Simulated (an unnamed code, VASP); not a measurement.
# CdSe: VASP beside the unnamed code, part 2 of 3

One calculation is typed for both programs; each brings its own data sets. How far apart do they land? The cell is taken from a series of runs on this material, whose earlier steps may have relaxed, scaled, displaced or heated it; both programs get it as it stands.

VASP 6.6.1 and the unnamed code.

So far: The structure; the unnamed code: zone-centre phonons, PBEsol, pair 1.

## (3) VASP: zone-centre phonons, PBEsol, pair 1

Level of this step: PBEsol; plane waves and PAW (Cd, Se) (VASP).

The same cell, functional and mesh now go to VASP, with its own data sets.

Lines of VASP's logs that name or quote its potential files are left out.

Contents of INCAR:

```
SYSTEM = CdSe
PREC = Accurate
ENCUT = 500
EDIFF = 1E-08
NELM = 120
ISMEAR = 0
SIGMA = 0.01
LREAL = .FALSE.
ALGO = Normal
GGA = PS
NBANDS = 15
LORBIT = 11
LWAVE = .FALSE.
LCHARG = .FALSE.
ISIF = 2
IBRION = 8
LASPH = .TRUE.
GGA_COMPAT = .FALSE.
EFERMI = MIDGAP
NELMDL = -8
KPAR = 2
```

Contents of POSCAR:

```
CdSe
1.0
    4.4486859462      0.0000000000      0.0000000000
   -2.2243429731      3.8526750428      0.0000000000
    0.0000000000      0.0000000000     24.4000000000
Cd Se
1 1
Direct
    0.3333333333      0.6666666667      0.4098537797
    0.6666666666      0.3333333334      0.4098183515
```

Contents of KPOINTS:

```
Automatic mesh
0
Gamma
9 9 1
0 0 0
```

Potentials, in the order of the species: Cd and Se (PBE family, release 64).

Started as:

```sh
$ mpirun -np 2 vasp_std
```

Numbers of over 12 decimals in the logs are rounded to 6 here.

Output:

```text
[banner, memory and clock lines left out]
running    2 mpi-ranks, on    1 nodes
 distrk:  each k-point on    1 cores,    2 groups
 distr:  one band on    1 cores,    1 groups

 POSCAR found type information on POSCAR CdSe
 POSCAR found :  2 types and       2 ions
|                                                                             |
|               ----> ADVICE to this user running VASP <----                  |
|                                                                             |
|     You enforced a specific xc type in the INCAR file but a different       |
|     [... a line on the potential file left out ...]
|     I HOPE YOU KNOW WHAT YOU ARE DOING!                                     |
|                                                                             |

 LDA part: xc-table for (Slater+PW92), standard interpolation
 POSCAR, INCAR and KPOINTS ok, starting setup
 FFT: planning ... GRIDC
 FFT: planning ... GRID_SOFT
 FFT: planning ... GRID
 WAVECAR not read
 entering main loop
       N       E                     dE             d eps       ncg     rms          rms(c)
DAV:   1     0.148315270368E+03    0.14832E+03   -0.50155E+03   360   0.769E+02
DAV:   2     0.917861087621E+01   -0.13914E+03   -0.12881E+03   506   0.178E+02
DAV:   3    -0.581663280735E+01   -0.14995E+02   -0.14896E+02   395   0.783E+01
DAV:   4    -0.610023794571E+01   -0.28361E+00   -0.28330E+00   458   0.110E+01
DAV:   5    -0.610314844714E+01   -0.29105E-02   -0.29105E-02   430   0.929E-01
DAV:   6    -0.610319897535E+01   -0.50528E-04   -0.50528E-04   465   0.123E-01
DAV:   7    -0.610320014040E+01   -0.11651E-05   -0.11651E-05   444   0.168E-02
DAV:   8    -0.610320017265E+01   -0.32245E-07   -0.32092E-07   472   0.274E-03    0.561E+00
DAV:   9    -0.555827372307E+01    0.54493E+00   -0.10905E+00   484   0.113E+01    0.436E+00
DAV:  10    -0.551821710861E+01    0.40057E-01   -0.29940E-01   423   0.332E+00    0.173E+00
DAV:  11    -0.551700066854E+01    0.12164E-02   -0.30634E-02   430   0.211E+00    0.276E-01
DAV:  12    -0.551729407309E+01   -0.29340E-03   -0.32341E-03   465   0.693E-01    0.889E-02
DAV:  13    -0.551764643086E+01   -0.35236E-03   -0.39375E-04   437   0.177E-01    0.502E-02
DAV:  14    -0.551789632687E+01   -0.24990E-03   -0.28474E-04   444   0.114E-01    0.196E-02
[...]
DAV:  20    -0.551807765566E+01   -0.11336E-04   -0.27355E-07   430   0.188E-03    0.783E-04
DAV:  21    -0.551808085946E+01   -0.32038E-05   -0.33431E-08   444   0.901E-04    0.881E-04
DAV:  22    -0.551808515121E+01   -0.42918E-05   -0.67940E-08   430   0.962E-04    0.318E-04
DAV:  23    -0.551808597508E+01   -0.82387E-06   -0.10246E-08   373   0.312E-04    0.286E-04
DAV:  24    -0.551808623289E+01   -0.25781E-06   -0.16214E-09   355   0.265E-04    0.477E-05
DAV:  25    -0.551808627930E+01   -0.46404E-07    0.94270E-10   327   0.869E-05    0.209E-05
DAV:  26    -0.551808631432E+01   -0.35029E-07    0.10088E-09   285   0.443E-05    0.110E-05
DAV:  27    -0.551808632236E+01   -0.80340E-08    0.13224E-09   313   0.183E-05
   1 F= -.55180863E+01 E0= -.55180863E+01  d E =0.000000E+00
 Linear response reoptimize wavefunctions to high precision
DAV:   1    -0.551808632512E+01   -0.27662E-08    0.13571E-09   271   0.115E-05
DAV:   2    -0.551808632509E+01    0.36835E-10    0.13664E-09   334   0.325E-06
DAV:   3    -0.551808632498E+01    0.11187E-09    0.13666E-09   320   0.965E-07
 Linear response DOF=           4
 Linear response progress:
  Degree of freedom:   1/  4
       N       E                     dE             d eps       ncg     rms          rms(c)
RMM:   1    -0.431611766740E+00   -0.43161E+00   -0.23113E-01  2196   0.334E+00
RMM:   2    -0.430993895259E+00    0.61787E-03   -0.26412E-03  2006   0.378E-01    0.124E-01
RMM:   3    -0.430702299998E+00    0.29160E-03   -0.55947E-05  1929   0.528E-02    0.722E-02
RMM:   4    -0.430365663230E+00    0.33664E-03   -0.29003E-05  2067   0.369E-02    0.670E-03
RMM:   5    -0.430364787865E+00    0.87536E-06   -0.75179E-07  2160   0.515E-03    0.256E-03
RMM:   6    -0.430390374858E+00   -0.25587E-04   -0.48831E-07  2211   0.297E-03    0.497E-04
RMM:   7    -0.430390742667E+00   -0.36781E-06   -0.61313E-08  2143   0.109E-03    0.151E-04
RMM:   8    -0.430390908750E+00   -0.16608E-06   -0.17838E-08  2146   0.357E-04    0.884E-05
RMM:   9    -0.430390563561E+00    0.34519E-06   -0.82034E-09  2190   0.217E-04    0.282E-05
RMM:  10    -0.430390589700E+00   -0.26139E-07   -0.13443E-09  2342   0.461E-05    0.712E-06
RMM:  11    -0.430390586891E+00    0.28091E-08    0.21483E-08  2180   0.232E-05    0.210E-06
 first order change of Fermi-energy  -0.14635E-04
 force on displaced ion       1 direction 1 :  -6.917   0.000  -0.000
 Linear response progress:
  Degree of freedom:   2/  4
       N       E                     dE             d eps       ncg     rms          rms(c)
RMM:   1    -0.445638037935E+00   -0.44564E+00   -0.23490E-01   633   0.329E+00
RMM:   2    -0.446670728306E+00   -0.10327E-02   -0.22892E-03   568   0.346E-01    0.486E-02
RMM:   3    -0.446328309514E+00    0.34242E-03   -0.55681E-05   644   0.464E-02    0.280E-02
RMM:   4    -0.445944744685E+00    0.38356E-03   -0.34841E-05   653   0.290E-02    0.603E-03
RMM:   5    -0.445902302773E+00    0.42442E-04   -0.14622E-06   657   0.707E-03    0.235E-03
RMM:   6    -0.445921838924E+00   -0.19536E-04   -0.65991E-07   667   0.345E-03    0.100E-03
RMM:   7    -0.445939537099E+00   -0.17698E-04   -0.10584E-06   667   0.362E-03    0.522E-04
RMM:   8    -0.445946658358E+00   -0.71213E-05   -0.10336E-07   655   0.100E-03    0.429E-04
RMM:   9    -0.445947063169E+00   -0.40481E-06   -0.21660E-07   679   0.158E-03    0.320E-04
RMM:  10    -0.445947924629E+00   -0.86146E-06   -0.30533E-08   677   0.685E-04    0.111E-04
RMM:  11    -0.445948863964E+00   -0.93933E-06   -0.73453E-09   718   0.472E-04    0.805E-05
RMM:  12    -0.445948465453E+00    0.39851E-06    0.35483E-09   712   0.239E-04    0.318E-05
RMM:  13    -0.445948406994E+00    0.58459E-07    0.11473E-08   702   0.112E-04    0.166E-05
RMM:  14    -0.445948330633E+00    0.76361E-07    0.74427E-09   711   0.729E-05    0.474E-06
RMM:  15    -0.445948347366E+00   -0.16733E-07    0.49514E-09   694   0.275E-05    0.575E-06
RMM:  16    -0.445948373190E+00   -0.25824E-07    0.55325E-09   703   0.210E-05    0.186E-06
RMM:  17    -0.445948380858E+00   -0.76676E-08    0.78853E-09   668   0.946E-06    0.118E-06
 first order change of Fermi-energy   0.10643E-02
 force on displaced ion       1 direction 3 :  -0.000   0.000   0.015
 Linear response progress:
  Degree of freedom:   3/  4
       N       E                     dE             d eps       ncg     rms          rms(c)
RMM:   1    -0.825381521369E-01   -0.82538E-01    0.12038E-01  2881   0.139E+00
RMM:   2    -0.834127419353E-01   -0.87459E-03   -0.22460E-03  2076   0.291E-01    0.146E-01
RMM:   3    -0.835639338644E-01   -0.15119E-03   -0.20387E-04  1942   0.724E-02    0.783E-02
RMM:   4    -0.838381812995E-01   -0.27425E-03   -0.11810E-04  2178   0.540E-02    0.108E-02
RMM:   5    -0.838500619034E-01   -0.11881E-04   -0.43308E-06  2201   0.120E-02    0.421E-03
RMM:   6    -0.838451908893E-01    0.48710E-05    0.81507E-07  2207   0.193E-03    0.241E-03
RMM:   7    -0.838495377064E-01   -0.43468E-05    0.93119E-07  2108   0.165E-03    0.354E-04
RMM:   8    -0.838507659610E-01   -0.12283E-05    0.22496E-07  2124   0.505E-04    0.114E-04
RMM:   9    -0.838510665420E-01   -0.30058E-06   -0.22329E-08  2112   0.238E-04    0.242E-05
RMM:  10    -0.838512296374E-01   -0.16310E-06    0.17797E-08  2123   0.463E-05    0.253E-05
RMM:  11    -0.838513558768E-01   -0.12624E-06   -0.15833E-08  2081   0.297E-05    0.520E-06
RMM:  12    -0.838513328870E-01    0.22990E-07   -0.13986E-08  2126   0.792E-06    0.182E-06
RMM:  13    -0.838513355163E-01   -0.26293E-08    0.10871E-09  1978   0.392E-06    0.489E-07
 first order change of Fermi-energy   0.31141E-04
 force on displaced ion       2 direction 1 :  -6.902   0.000  -0.000
 Linear response progress:
  Degree of freedom:   4/  4
       N       E                     dE             d eps       ncg     rms          rms(c)
RMM:   1    -0.106766805978E+00   -0.10677E+00    0.76351E-02   752   0.121E+00
RMM:   2    -0.105804843154E+00    0.96196E-03   -0.15454E-03   569   0.224E-01    0.501E-02
RMM:   3    -0.105868889308E+00   -0.64046E-04   -0.63386E-05   658   0.456E-02    0.305E-02
RMM:   4    -0.105975112327E+00   -0.10622E-03   -0.40897E-05   674   0.281E-02    0.107E-02
RMM:   5    -0.105982719327E+00   -0.76070E-05   -0.21171E-06   662   0.849E-03    0.279E-03
RMM:   6    -0.105977608604E+00    0.51107E-05   -0.71251E-08   674   0.124E-03    0.167E-03
RMM:   7    -0.105962790471E+00    0.14818E-04   -0.76036E-07   699   0.270E-03    0.970E-04
RMM:   8    -0.105961682836E+00    0.11076E-05   -0.28325E-08   667   0.465E-04    0.648E-04
RMM:   9    -0.105957715429E+00    0.39674E-05   -0.31058E-07   688   0.123E-03    0.181E-04
RMM:  10    -0.105958505999E+00   -0.79057E-06   -0.15491E-07   694   0.671E-04    0.175E-04
RMM:  11    -0.105957972268E+00    0.53373E-06   -0.10389E-08   698   0.165E-04    0.575E-05
RMM:  12    -0.105957086729E+00    0.88554E-06   -0.26893E-08   686   0.295E-04    0.622E-05
RMM:  13    -0.105957234467E+00   -0.14774E-06   -0.39441E-09   680   0.447E-05    0.428E-05
RMM:  14    -0.105957519059E+00   -0.28459E-06   -0.60153E-09   710   0.950E-05    0.232E-05
RMM:  15    -0.105957517419E+00    0.16396E-08   -0.40263E-09   682   0.232E-05    0.778E-06
 first order change of Fermi-energy  -0.11296E-02
 force on displaced ion       2 direction 3 :  -0.000   0.000   0.033
 Linear response finished
```

From OUTCAR (step 3):

```text
ion  position               nearest neighbor table
   1  0.333  0.667  0.410-   2 2.57   2 2.57   2 2.57
   2  0.667  0.333  0.410-   1 2.57   1 2.57   1 2.57

  LATTYP: Found a hexagonal cell.
 ALAT       =     4.4486859462
 C/A-ratio  =     5.4847656803

 Subroutine GETGRP returns: Found  6 space group operations
 (whereof  6 operations were pure point group operations)

The static configuration has the point symmetry C_3v.

 Found     12 irreducible k-points:

   k-points           NKPTS =     12   k-points in BZ     NKDIM =     12   number of bands    NBANDS=     15

   dimension x,y,z NGX =    32 NGY =   32 NGZ =  180
   dimension x,y,z NGXF=    64 NGYF=   64 NGZF=  360

   ENCUT  =  500.0 eV  36.75 Ry    6.06 a.u.   8.11  8.11 44.49*2*pi/ulx,y,z

   NELECT =      18.0000    total number of electrons

 k-points in reciprocal lattice and weights: Automatic mesh
   0.00000000  0.00000000  0.00000000       0.012
   0.11111111  0.00000000  0.00000000       0.074
   0.22222222  0.00000000  0.00000000       0.074
   0.33333333  0.00000000  0.00000000       0.074
   0.44444444  0.00000000  0.00000000       0.074
   0.11111111  0.11111111  0.00000000       0.074
   0.22222222  0.11111111  0.00000000       0.148
   0.33333333  0.11111111  0.00000000       0.148
   0.44444444  0.11111111  0.00000000       0.074
   0.22222222  0.22222222  0.00000000       0.074
   0.33333333  0.22222222  0.00000000       0.148
   0.33333333  0.33333333  0.00000000       0.025

 average (electrostatic) potential at core
       1 -45.5775       2 -61.6575

  Total       -0.9064001     -0.9064001     -0.0027247     -0.0000000      0.0000000      0.0000000
  in kB       -3.4725347     -3.4725347     -0.0104387     -0.0000000      0.0000000      0.0000000
  external PRESSURE =      -2.3185027 kB  Pullay stress =       0.0000000 kB

  energy-cutoff  :      500.00
  volume of cell :      418.20
      direct lattice vectors                 reciprocal lattice vectors
     4.448685946  0.000000000  0.000000000     0.224785479  0.129779957  0.000000000
    -2.224342973  3.852675043  0.000000000     0.000000000  0.259559913  0.000000000
     0.000000000  0.000000000 24.400000000     0.000000000  0.000000000  0.040983607

 POSITION                                       TOTAL-FORCE (eV/Angst)
 -----------------------------------------------------------------------------------
     -0.00000      2.56845     10.00043         0.000000     -0.000000     -0.000015
      2.22434      1.28423      9.99957        -0.000000      0.000000      0.000015
 -----------------------------------------------------------------------------------
    total drift:                               -0.000000      0.000000     -0.000070

 Eigenvectors and eigenvalues of the dynamical matrix
 ----------------------------------------------------

   1 f  =    6.033410 THz    37.909031 2PiTHz  201.252882 cm-1    24.952166 meV
             X         Y         Z           dx          dy          dz
     -0.000000  2.568450 10.000432    -0.642738    0.000000    0.000000
      2.224343  1.284225  9.999568     0.766086    0.000000    0.000000

   2 f  =    6.033410 THz    37.909031 2PiTHz  201.252882 cm-1    24.952166 meV
             X         Y         Z           dx          dy          dz
     -0.000000  2.568450 10.000432     0.000000    0.642738    0.000000
      2.224343  1.284225  9.999568     0.000000   -0.766086    0.000000

   3 f  =    0.064942 THz     0.408045 2PiTHz    2.166245 cm-1     0.268580 meV
             X         Y         Z           dx          dy          dz
     -0.000000  2.568450 10.000432     0.000000    0.000000   -0.865139
      2.224343  1.284225  9.999568     0.000000    0.000000   -0.501532

   4 f/i=    0.003130 THz     0.019664 2PiTHz    0.104394 cm-1     0.012943 meV
             X         Y         Z           dx          dy          dz
     -0.000000  2.568450 10.000432     0.766086    0.000000    0.000000
      2.224343  1.284225  9.999568     0.642738    0.000000    0.000000

   5 f/i=    0.003130 THz     0.019664 2PiTHz    0.104394 cm-1     0.012943 meV
             X         Y         Z           dx          dy          dz
     -0.000000  2.568450 10.000432     0.000000   -0.766086    0.000000
      2.224343  1.284225  9.999568     0.000000   -0.642738    0.000000

   6 f/i=    0.373442 THz     2.346404 2PiTHz   12.456676 cm-1     1.544430 meV
             X         Y         Z           dx          dy          dz
     -0.000000  2.568450 10.000432     0.000000    0.000000   -0.501532
      2.224343  1.284225  9.999568     0.000000    0.000000    0.865139

 ELASTIC MODULI CONTR FROM IONIC RELAXATION (kBar)
 Direction    XX          YY          ZZ          XY          YZ          ZX
 --------------------------------------------------------------------------------
 XX         -30.5652     30.3177     -0.1891     -0.0000     -0.0021      0.0000
 YY          30.3177    -30.5652     -0.1891      0.0000      0.0021     -0.0000
 ZZ          -0.1891     -0.1891     -0.2889      0.0000     -0.0000     -0.0000
 XY          -0.0000      0.0000      0.0000    -30.4415      0.0000     -0.0058
 YZ          -0.0021      0.0021     -0.0000      0.0000     -0.0000      0.0000
 ZX           0.0000     -0.0000     -0.0000     -0.0058      0.0000     -0.0000
 --------------------------------------------------------------------------------
```

## (4) Comparison

Known differences besides the potentials themselves: fixed occupations in the unnamed code, narrow Gaussian smearing in VASP; the unnamed code cuts the interaction across the vacuum, VASP repeats the sheet without a dipole correction; the data sets hold 36 valence electrons in the unnamed code (on its PAW soft_1 files) and 18 in VASP; the cutoff is 420 eV in the unnamed code and 500 eV in VASP; the unnamed code makes its cores anew for this functional, VASP keeps those of its PBE data sets. Total energies have different zeros and are not compared.

Both answers:

```csv
quantity,unnamed code,VASP,difference
"optical mode 1 (imaginary, printed as negative) (cm⁻¹)",11.3,-12.5,+23.7
optical mode 2 to 3 (cm⁻¹),197.6,201.3,-1.84 %
```

Modes are paired by rising frequency, not by their patterns, so a pair may set unlike modes beside each other; they are those without the splitting of longitudinal modes. Where the cell holds vacuum, a pressure given here is an average over it and none of the material.

## (5) VASP: zone-centre phonons, PBEsol, pair 2

Second derivatives magnify differences that forces hide, and they need a tight electronic threshold.

INCAR is that of step 3.

Contents of POSCAR:

```
CdSe
1.0
    4.5359150824      0.0000000000      0.0000000000
   -2.2679575412      3.7771323950      0.0000000000
    0.0000000000      0.0000000000     24.4000000000
Cd Se
1 1
Direct
    0.3305016334      0.6610032668      0.4098329927
    0.6694983666      0.3389967332      0.4098329927
```

KPOINTS is that of step 3.

Started as:

```sh
$ mpirun -np 2 vasp_std
```

Output:

```text
[banner, memory and clock lines left out]
running    2 mpi-ranks, on    1 nodes
[...]
[... a notice as in an earlier step ...]

 LDA part: xc-table for (Slater+PW92), standard interpolation
 POSCAR, INCAR and KPOINTS ok, starting setup
[...]
entering main loop
       N       E                     dE             d eps       ncg     rms          rms(c)
DAV:   1     0.145460028536E+03    0.14546E+03   -0.50588E+03   750   0.770E+02
DAV:   2     0.923380229724E+01   -0.13623E+03   -0.12534E+03  1079   0.177E+02
DAV:   3    -0.582780349861E+01   -0.15062E+02   -0.14980E+02   878   0.772E+01
DAV:   4    -0.609608665910E+01   -0.26828E+00   -0.26797E+00   932   0.109E+01
[...]
DAV:  26    -0.551148056460E+01   -0.37704E-07    0.97924E-10   613   0.558E-05    0.133E-05
DAV:  27    -0.551148057958E+01   -0.14986E-07    0.12256E-09   634   0.271E-05    0.831E-06
DAV:  28    -0.551148058443E+01   -0.48476E-08    0.13144E-09   599   0.151E-05
   1 F= -.55114806E+01 E0= -.55114806E+01  d E =0.000000E+00
[...]
RMM:  10    -0.838352360394E-01   -0.17715E-06    0.42894E-10  1325   0.576E-05    0.200E-05
RMM:  11    -0.838353445250E-01   -0.10849E-06   -0.25616E-09  1353   0.475E-05    0.547E-06
RMM:  12    -0.838353384251E-01    0.60999E-08   -0.26505E-09  1330   0.235E-05    0.290E-06
 first order change of Fermi-energy   0.71525E+00
 force on displaced ion       2 direction 2 :  -0.000  -6.929   0.000
 Linear response progress:
  Degree of freedom:   6/  6
       N       E                     dE             d eps       ncg     rms          rms(c)
RMM:   1    -0.107003552420E+00   -0.10700E+00    0.76483E-02  1589   0.121E+00
RMM:   2    -0.106057260767E+00    0.94629E-03   -0.15278E-03  1189   0.223E-01    0.502E-02
RMM:   3    -0.106124804512E+00   -0.67544E-04   -0.62545E-05  1372   0.454E-02    0.305E-02
RMM:   4    -0.106235398100E+00   -0.11059E-03   -0.40325E-05  1410   0.280E-02    0.107E-02
[...]
RMM:  16    -0.106217256621E+00    0.29597E-07   -0.32511E-08  1413   0.355E-05    0.221E-06
RMM:  17    -0.106217245776E+00    0.10845E-07   -0.10532E-07  1314   0.204E-05    0.140E-06
RMM:  18    -0.106217243330E+00    0.24466E-08   -0.18718E-08  1295   0.189E-05    0.102E-06
 first order change of Fermi-energy  -0.94109E-06
 force on displaced ion       2 direction 3 :   0.000  -0.001   0.039
 Linear response finished
```

Parts of OUTCAR (step 5):

```text
  Total       -1.2681284     -0.5585246     -0.0028487      0.0000000      0.0000000      0.0000000
  in kB       -4.8602306     -2.1406019     -0.0109179      0.0000000      0.0000000      0.0000000
  external PRESSURE =      -2.3372501 kB  Pullay stress =       0.0000000 kB

 POSITION                                       TOTAL-FORCE (eV/Angst)
 -----------------------------------------------------------------------------------
     -0.00000      2.49670      9.99993         0.000000     -0.003074      0.000000
      2.26796      1.28044      9.99993         0.000000      0.003074      0.000000
 -----------------------------------------------------------------------------------
    total drift:                               -0.000005     -0.000439     -0.000003

[... 2 further parts left out ...]
```

[end of part 2 of 3]

[Lines on the potential files, build, host, timing and source positions are cut from VASP's logs without a mark.]

[Logs are printed without paths, hosts, clocks, repeated set-up lines and the standing remarks that a program may print on its own settings, such as how far it seeks lower states.]

[Hosts, paths, dates, database ids (printed as entryN), source tags and the programs' standing remarks are cut or masked in the printed files.]

[VASP runs that did not converge can be left out without a line of their own.]
